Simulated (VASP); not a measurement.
All values below come from LDA (Ceperley-Alder, Perdew-Zunger) with spin-orbit coupling, VASP's LDA PAW potentials (set 64) (plane waves; VASP).

Input for VASP

INCAR:
```
# general
SYSTEM         =  BaF2
PREC           =  Accurate
ENCUT          =  400
LREAL          =  .FALSE.   # projection in real space or not
LASPH          =  .TRUE.   # aspherical one-centre terms

# electronic loop
EDIFF          =  1E-6
NELM           =  100
ALGO           =  Normal
LMAXMIX        =  4

# smearing
ISMEAR         =  0
SIGMA          =  0.02   # width (eV)

# functional
GGA_COMPAT     =  .FALSE.

# spin
MAGMOM         =  0.0 0.0 0.0 0.0 0.0 0.0 0.0 0.0 0.0
LSORBIT        =  .TRUE.
LNONCOLLINEAR  =  .TRUE.

# ions
ISIF           =  2

# output
LWAVE          =  .FALSE.
LCHARG         =  .FALSE.
LORBIT         =  11
```

KPOINTS:
```
Automatic mesh
0
Gamma
6 6 6
0 0 0
```

**POSCAR**
```
BaF2
1
    0.0000000000     3.1128650000     3.1128650000
    3.1128650000     0.0000000000     3.1128650000
    3.1128650000     3.1128650000     0.0000000000
Ba F
1 2
Direct
 -0.0009050000   0.0037870000  -0.0077940000
  0.2541120000   0.2452820000   0.2555250000
  0.7467930000   0.7509310000   0.7522690000
```

POTCAR, in this order: Ba_sv F (LDA.64 set). Program: vasp_ncl.

At this cut-off the stress carries a Pulay error, which pulls relaxed volumes low.

Q: Predict the energy per atom (σ→0), pressure, largest force.

A: 
```yaml
energy per atom (σ→0): -6.269 eV/atom
pressure: -9.86 GPa
largest_force: 0.149 eV/Å
```

OSZICAR:
```
...
DAV:   8    -0.188065595805E+02    0.33900E-01   -0.54237E-02 16096   0.248E+00    0.320E-01
DAV:   9    -0.188075825643E+02   -0.10230E-02   -0.11598E-02 15776   0.727E-01    0.151E-01
DAV:  10    -0.188081740221E+02   -0.59146E-03   -0.10804E-03 16256   0.244E-01    0.107E-01
DAV:  11    -0.188083337197E+02   -0.15970E-03   -0.17898E-04 16048   0.966E-02    0.185E-02
DAV:  12    -0.188083386784E+02   -0.49587E-05   -0.34624E-05 16088   0.446E-02    0.122E-02
DAV:  13    -0.188083384638E+02    0.21452E-06   -0.10722E-05 14448   0.232E-02    0.114E-03
DAV:  14    -0.188083384862E+02   -0.22406E-07   -0.42546E-07 11672   0.493E-03
   1 F= -.18808338E+02 E0= -.18808338E+02  d E =-.814163E-39  mag=     0.0000    -0.0000    -0.0000
```

The structure comes from a computed database's BaF2 entry; how it stands against other phases isn't given here. The cell was not relaxed at this level, atoms are displaced from their ideal sites. The run is one of a series of settings (GGA removed, GGA_COMPAT = .FALSE., LNONCOLLINEAR = .TRUE., LSORBIT = .TRUE., MAGMOM = 0.0 0.0 0.0 0.0 0.0 0.0 0.0 0.0 0.0, POTCAR Ba_sv F (LDA.64 set), program vasp_ncl against the base run), some of them coarse on purpose.
